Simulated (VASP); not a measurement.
InAs (zinc blende), at 0.96 of the tabulated volume:

```xyz
2
Lattice="0.0000 2.9890 2.9890 2.9890 0.0000 2.9890 2.9890 2.9890 0.0000" Properties=species:S:1:pos:R:3 pbc="T T T"
In     0.0000     0.0000     0.0000
As     1.4945     1.4945     1.4945
```

The lowest empty band near Γ, direction [110], from mBJ (TB09) with spin-orbit coupling in VASP (PAW); its two spin partners are averaged. The gap over the points computed is 0.80 eV, and the next band on that side lies 3.17 eV away at the edge.

Numerical set-up: 400 eV cut-off, 9×9×9 Γ-centred mesh, Gaussian smearing of 0.050 eV, potentials In_d As.

```
distance from the edge in k (1/Å)  distance in energy (meV)
---------------------------------  ------------------------
0.012                                                   9.2
0.018                                                  20.4
0.025                                                  38.5
0.035                                                  72.2
0.050                                                 136.2
0.070                                                 237.3
```

Q: Fit E(1 + αE) = ħ²k²/2m* (ħ²/2m0 = 3.810 eV Å²) and predict the row at 0.095 1/Å.

A: Least squares on the energies gives the electron mass m* = 0.058 m0 and α = 1.46 per eV, and so 379.0 meV. The run gave 376.0 meV, -3.0 meV from the fit. So light an electron mass at Γ scales with the gap, and carries this level's error in it.

Left out are points under 3 meV from the edge, since the levels carry 0.1 meV, and points farther than half the way to the next band.

The compound is InAs in the zinc blende structure. The cell was not relaxed at this level.
